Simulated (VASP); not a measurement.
# Hf3TiO8 (P1) in VASP: single point with PBE

Aim: the single point of Hf3TiO8 with PBE.

All numbers are computed with VASP 6.6.1; they aren't measurements. Logs are shortened: lines on timing, memory, paths and dates and some standing lists are left out, and cuts for length are marked.

### Step 1. The cell of the first run

The typed cell holds 12 atoms: a = 5.107 Å, b = 5.106 Å, c = 5.365 Å, α = 88.79°, β = 98.40°, γ = 88.34°.

### Step 2. Single point, PBE

Input file INCAR:

```
SYSTEM = Hf3TiO8
  PREC = Accurate
  ENCUT = 600
  EDIFF = 1E-6
  ISMEAR = -1
  SIGMA = 0.02
  LREAL = .False.
  LASPH = .True.
  NELM = 120
  ALGO = Normal
  ISIF = 2
  LWAVE = .False.
  LCHARG = .True.
  GGA = PE
  LVHAR = .True.
  NBANDS = 57
  GGA_COMPAT = .False.
  KPAR = 4
```

Input file KPOINTS:

```
Automatic mesh
0
Gamma
  6 6 6
  0 0 0
```

Input file POSCAR:

```
Hf3TiO8
1.0
    5.1066060897      0.0730694093      0.0454396099
    0.0738793946      5.1050437365      0.0675384164
   -0.8318971494      0.0556568007      5.2999691221
Hf Ti O
3 1 8
Direct
    0.2763894126      0.4592241759      0.7178452744
    0.7238713455      0.9604092770      0.7872894478
    0.7131920662      0.5397867040      0.2884481676
    0.2411351991      0.0392962262      0.1973099343
    0.4623451155      0.7296850667      0.9641643429
    0.5765150189      0.2804408577      0.5589051383
    0.5345989044      0.2337240942      0.0529190247
    0.4429094181      0.7874650831      0.4544379536
    0.0744616393      0.2962620278      0.3565116035
    0.9538509247      0.8066682795      0.1329425922
    0.9374547166      0.6877985773      0.6255955042
    0.0632762392      0.1792396307      0.8636310165
```

Potentials or basis: VASP PAW PBE potentials, release 64 (Hf_pv, Ti_sv, O).

The run is started by

```sh
> cat potpaw_PBE.64/Hf_pv/POTCAR potpaw_PBE.64/Ti_sv/POTCAR potpaw_PBE.64/O/POTCAR > POTCAR
> mpirun -np 4 vasp_std > vasp.out
```

OUTCAR:

```text
SYSTEM = Hf3TiO8
   PREC = Accurate
   ENCUT = 600
   EDIFF = 1E-6
   ISMEAR = -1
   LREAL = .False.
   LASPH = .True.
   NELM = 120
   ISIF = 2
   GGA = PE

 ion  position               nearest neighbor table
   1  0.276  0.459  0.718-  12 2.03  11 2.05   6 2.06   5 2.08   9 2.25   7 2.33   8 2.42   4 3.34
                             2 3.35   3 3.42   3 3.46   2 3.47   3 3.55   2 3.82
   2  0.724  0.960  0.787-  11 2.03   6 2.08  12 2.08   5 2.12  10 2.16   7 2.31   8 2.33   4 3.22
                             1 3.35   3 3.41   3 3.46   1 3.47   1 3.82
   3  0.713  0.540  0.288-  10 2.10   8 2.15   6 2.15  11 2.16   7 2.17   9 2.18   5 2.19   2 3.41
                             1 3.42   1 3.46   2 3.46   1 3.55
   4  0.241  0.039  0.197-   9 1.84  10 1.91  12 1.99   8 2.01   7 2.06   5 2.39   2 3.22   1 3.34

   5  0.462  0.730  0.964-   1 2.08   2 2.12   3 2.19   4 2.39
   6  0.577  0.280  0.559-   1 2.06   2 2.08   3 2.15
   7  0.535  0.234  0.053-   4 2.06   3 2.17   2 2.31   1 2.33
   8  0.443  0.787  0.454-   4 2.01   3 2.15   2 2.33   1 2.42
   9  0.074  0.296  0.357-   4 1.84   3 2.18   1 2.25
  10  0.954  0.807  0.133-   4 1.91   3 2.10   2 2.16
  11  0.937  0.688  0.626-   2 2.03   1 2.05   3 2.16
  12  0.063  0.179  0.864-   4 1.99   1 2.03   2 2.08

  LATTYP: Found a triclinic cell.
 ALAT       =     6.8456629682
 B/A-ratio  =     0.7837296364
 C/A-ratio  =     0.7458773547
 COS(alpha) =     0.0211947680
 COS(beta)  =     0.0381639145
 COS(gamma) =     0.6747317179

  Lattice vectors:

 A1 = (  -4.2747089403,  -0.1287262100,  -5.3454087320)
 A2 = (   0.8318971494,  -0.0556568007,  -5.2999691221)
 A3 = (  -0.0738793946,  -5.1050437365,  -0.0675384164)

Analysis of symmetry for initial positions (statically):
=====================================================================
 Subroutine PRICEL returns:
 Original cell was already a primitive cell.

 Routine SETGRP: Setting up the symmetry group for a
 triclinic supercell.

 Subroutine GETGRP returns: Found  1 space group operations
 (whereof  1 operations were pure point group operations)
 out of a pool of  2 trial point group operations.

The static configuration has the point symmetry C_1 .

Analysis of symmetry for dynamics (positions and initial velocities):
=====================================================================
 Subroutine PRICEL returns:
 Original cell was already a primitive cell.

 Routine SETGRP: Setting up the symmetry group for a
 triclinic supercell.

 Subroutine GETGRP returns: Found  1 space group operations
 (whereof  1 operations were pure point group operations)
 out of a pool of  2 trial point group operations.

The dynamic configuration has the point symmetry C_1 .

 Subroutine INISYM returns: Found  1 space group operations
 (whereof  1 operations are pure point group operations),
 and found     1 'primitive' translations

----------------------------------------------------------------------------------------

                                     Primitive cell

  volume of cell :     138.3085

  direct lattice vectors                    reciprocal lattice vectors
     5.106606090  0.073069409  0.045439610     0.195597608 -0.003237281  0.030735513
     0.073879395  5.105043736  0.067538416    -0.002781727  0.195957965 -0.002494449
    -0.831897149  0.055656801  5.299969122    -0.001641520 -0.002469371  0.188448619

  length of vectors
     5.107330971  5.106024986  5.365148949     0.198024180  0.195993583  0.188471946

  position of ions in fractional coordinates (direct lattice)
     0.276389413  0.459224176  0.717845274
     0.723871346  0.960409277  0.787289448
     0.713192066  0.539786704  0.288448168
     0.241135199  0.039296226  0.197309934
     0.462345115  0.729685067  0.964164343
     0.576515019  0.280440858  0.558905138
     0.534598904  0.233724094  0.052919025
     0.442909418  0.787465083  0.454437954
     0.074461639  0.296262028  0.356511604
     0.953850925  0.806668280  0.132942592
     0.937454717  0.687798577  0.625595504
     0.063276239  0.179239631  0.863631017

  ion indices of the primitive-cell ions
   primitive index   ion index
                 1           1
                 2           2
                 3           3
                 4           4
                 5           5
                 6           6
                 7           7
                 8           8
                 9           9
                10          10
                11          11
                12          12

----------------------------------------------------------------------------------------

 KPOINTS: Automatic mesh

Automatic generation of k-mesh.
 Grid dimensions read from file:
 generate k-points for:    6    6    6

 Generating k-lattice:

  Cartesian coordinates                     Fractional coordinates (reciprocal lattice)
     0.032599601 -0.000539547  0.005122585     0.166666667 -0.000000000  0.000000000
    -0.000463621  0.032659661 -0.000415742     0.000000000  0.166666667  0.000000000
    -0.000273587 -0.000411562  0.031408103     0.000000000 -0.000000000  0.166666667

  Length of vectors
     0.033004030  0.032665597  0.031411991

  Shift w.r.t. Gamma in fractional coordinates (k-lattice)
     0.000000000  0.000000000  0.000000000

 Subroutine IBZKPT returns following result:
 ===========================================

 Found    112 irreducible k-points:

 Following reciprocal coordinates:
            Coordinates               Weight
  0.000000  0.000000  0.000000      1.000000
  0.166667  0.000000 -0.000000      2.000000
  0.333333 -0.000000  0.000000      2.000000
  0.500000 -0.000000 -0.000000      1.000000
  0.000000  0.166667  0.000000      2.000000
  0.166667  0.166667 -0.000000      2.000000
[... 16 lines left out ...]
  0.333333 -0.000000  0.166667      2.000000
  0.500000 -0.000000  0.166667      2.000000
 [... further k-points ...]
   k-points           NKPTS =    112   k-points in BZ     NKDIM =    112   number of bands    NBANDS=     57
   number of dos      NEDOS =    301   number of ions     NIONS =     12
   total plane-waves  NPLWV =  84672
   dimension x,y,z NGX =    42 NGY =   42 NGZ =   48
   dimension x,y,z NGXF=    84 NGYF=   84 NGZF=   96
   ions per type =               3   1   8
   NGX,Y,Z   is equivalent  to a cutoff of  13.67, 13.67, 14.87 a.u.
   NGXF,Y,Z  is equivalent  to a cutoff of  27.34, 27.35, 29.75 a.u.
 SYSTEM =  Hf3TiO8
   PREC   = accura    normal or accurate (medium, high low for compatibility)
   ISTART =      0    job   : 0-new  1-cont  2-samecut
   ICHARG =      2    charge: 1-file 2-atom 10-const
   ISPIN  =      1    spin polarized calculation?
   LNONCOLLINEAR =      F non collinear calculations
   LSORBIT =      F    spin-orbit coupling
   LASPH  =      T    aspherical Exc in radial PAW
   ENCUT  =  600.0 eV  44.10 Ry    6.64 a.u.  10.20 10.20 10.72*2*pi/ulx,y,z
   NELM   =    120;   NELMIN=  2; NELMDL= -5     # of ELM steps
   EDIFF  = 0.1E-05   stopping-criterion for ELM
   LREAL  =      F    real-space projection
[... 7 lines left out ...]
   TEBEG  =    0.0;   TEEND  =   0.0 temperature during run
   PSTRESS=    0.0 pullay stress
   NELECT =      90.0000    total number of electrons
   NUPDOWN=      -1.0000    fix difference up-down
   EMIN   =  10.00;   EMAX   =-10.00  energy-range for DOS
   EFERMI =   0.00;   METHOD = LEGACY
   ISMEAR =    -1;   SIGMA  =   0.02  broadening in eV -4-tet -1-fermi 0-gaus
   EFERMI_NEDOS =   21; number of points for ismear=-14 and -15
   IALGO  =     38    algorithm
   IMIX   =      4    mixing-type and parameters
     AMIX     =   0.40;   BMIX     =  1.00
     AMIX_MAG =   1.60;   BMIX_MAG =  1.00
  volume/ion in A,a.u.               =      11.53        77.78
  Fermi-wavevector in a.u.,A,eV,Ry     =   1.418642  2.680844 27.382323  2.012544
  Thomas-Fermi vector in A             =   2.539746
   LORBIT       =      0    0 simple, 1 ext, 2 COOP (PROOUT), +10 PAW based schemes
   GGA     = PE    functional components
   LHFCALC =     F    Hartree Fock is set to
   AEXX    =    0.0000 exact exchange contribution
   IVDW    =     0    specifies the selected vdW correction
   LEPSILON=     F    determine dielectric tensor
   LRPA    =     F    only Hartree local field effects (RPA)
 non-spin polarized calculation
  energy-cutoff  :      600.00
  volume of cell :      138.31
 maximum number of plane-waves:      4635
 NGX is ok and might be reduce to    42
   NGX = 21   NGY = 21   NGZ = 21

 number of electron      89.9999997 magnetization

 Free energy of the ion-electron system (eV)
  ---------------------------------------------------
  ext. energy  EPLUGINS =         0.00000000
  ---------------------------------------------------
  free energy    TOTEN  =      -118.19206967 eV

  energy without entropy =     -118.19206967  energy(sigma->0) =     -118.19206967

 E-fermi :   3.6462     XC(G=0): -11.3010

 val. band max:        3.2098737345   @ k =   0.0000   0.0000   0.0000
 cond. band min:       6.3108896866   @ k =   0.0000   0.0000   0.0000
 fundamental gap:      3.1010159521
 Fermi energy:         3.6461811966

 k-point     1 :       0.0000    0.0000    0.0000
  band No.  band energies     occupation
      1     -53.3089      2.00000
      2     -29.5972      2.00000
      3     -29.5752      2.00000
      4     -29.5062      2.00000
      5     -26.2978      2.00000
      6     -26.2833      2.00000
[... 49 lines left out ...]
     56       9.4629      0.00000
     57       9.6403      0.00000

 k-point     2 :       0.1667    0.0000   -0.0000
  band No.  band energies     occupation
      1     -53.3089      2.00000
      2     -29.5971      2.00000
      3     -29.5749      2.00000
      4     -29.5062      2.00000
      5     -26.3030      2.00000
      6     -26.2618      2.00000
[... 49 lines left out ...]
     56       9.6011      0.00000
     57       9.8219      0.00000
[... 1258 lines left out ...]
     56       9.7451      0.00000
     57      10.1793      0.00000

 k-point    24 :       0.5000   -0.0000    0.1667
  band No.  band energies     occupation
      1     -53.3089      2.00000
      2     -29.5967      2.00000
      3     -29.5743      2.00000
      4     -29.5060      2.00000
      5     -26.3000      2.00000
      6     -26.2090      2.00000
[... 49 lines left out ...]
     56       9.7805      0.00000
     57      10.2157      0.00000

 [... further k-points ...]
[... 5 lines left out ...]
  --------------------------------------------------------------------------------------
  -------------------------------------------------------------------------------------
  Total       -2.0424537     -2.0367702     -2.0426612     -0.0266888      0.0490480     -0.0909801
  in kB      -23.6599527    -23.5941154    -23.6623570     -0.3091648      0.5681762     -1.0539210
  external PRESSURE =     -23.6388084 kB  Pullay stress =       0.0000000 kB

 VOLUME and BASIS-vectors are now :
 -----------------------------------------------------------------------------
  energy-cutoff  :      600.00
  volume of cell :      138.31
      direct lattice vectors                 reciprocal lattice vectors
     5.106606090  0.073069409  0.045439610     0.195597608 -0.003237281  0.030735513
     0.073879395  5.105043736  0.067538416    -0.002781727  0.195957965 -0.002494449
    -0.831897149  0.055656801  5.299969122    -0.001641520 -0.002469371  0.188448619

 POSITION                                       TOTAL-FORCE (eV/Angst)
 -----------------------------------------------------------------------------------
      0.84817      2.40451      3.84813        -0.020158     -0.005984     -0.032187
      3.11254      4.99964      4.27037         0.049362     -0.009775      0.045454
      3.44191      2.82380      1.59763         0.013279      0.026744      0.071222
      1.07014      0.22921      1.05935         0.061841     -0.031570     -0.011251
      1.61284      3.81252      5.18033         0.090957     -0.069400     -0.057730
      2.49980      1.50490      3.00732        -0.025236      0.024294      0.052103
      2.70323      1.23518      0.32055         0.075720      0.083783     -0.060035
      1.94190      4.07770      2.48182         0.107303     -0.108023      0.067491
      0.10555      1.53771      1.91289        -0.109529      0.162008      0.103445
      4.81994      4.19517      0.80242        -0.185528     -0.088210     -0.063224
      4.31759      3.61456      3.40469        -0.024400     -0.021547     -0.002159
     -0.38208      0.96772      4.59220        -0.033611      0.037680     -0.113130
 -----------------------------------------------------------------------------------
    total drift:                               -0.000045     -0.000067      0.000178

  FREE ENERGIE OF THE ION-ELECTRON SYSTEM (eV)
  ---------------------------------------------------
  free  energy   TOTEN  =      -118.1920696722 eV

  energy  without entropy=     -118.1920696722  energy(sigma->0) =     -118.19206967
```

Wall time 7.9 min (4 MPI ranks of Oxide Virtual Turin-like, shared host); peak memory 0.85 GiB.

Results:

| Quantity | Value |
| --- | --- |
| Free energy | -118.1921 eV |
| Pressure | -2.4 GPa |
| Largest force | 0.221 eV/Å |
| Band gap on the k mesh | 3.10 eV |

Forces in eV/Å, atoms in the order of the input:
```
Hf  -0.020 -0.006 -0.032
Hf   0.049 -0.010  0.045
Hf   0.013  0.027  0.071
Ti   0.062 -0.032 -0.011
O    0.091 -0.069 -0.058
O   -0.025  0.024  0.052
O    0.076  0.084 -0.060
O    0.107 -0.108  0.067
O   -0.110  0.162  0.103
O   -0.186 -0.088 -0.063
O   -0.024 -0.022 -0.002
O   -0.034  0.038 -0.113
```

Caveat: spin-orbit coupling is left out, which moves the levels of the heavy elements. A k mesh can miss the band edges.
